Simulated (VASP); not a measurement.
A 63-atom supercell of CdTe (zinc blende) holds Te vacancy in charge state -1. It is relaxed twice, with the total moment held at 1 and at 3 μB. Calculation: PBE GGA, VASP's PBE PAW potentials (set 64) (plane waves; VASP). Run with PREC = Normal, LREAL = Auto, ISYM = 0, NELECT = 571.0, EDIFF = 1E-5, 400 eV cut-off, 1×1×1 Γ-centred mesh, Gaussian smearing of 0.050 eV, potentials Cd Te.

The cell is charged, with a uniform compensating background. The supercell is sampled at Γ alone, which is coarse: total energies, pressure and levels can be off, energies of defects by several tenths of an eV.

Q: Which spin state lies lower, and by how much?

A: The state with 1 μB lies lower, by 1.25 eV.

The cell is a supercell with a defect, built from CdTe (zinc blende).
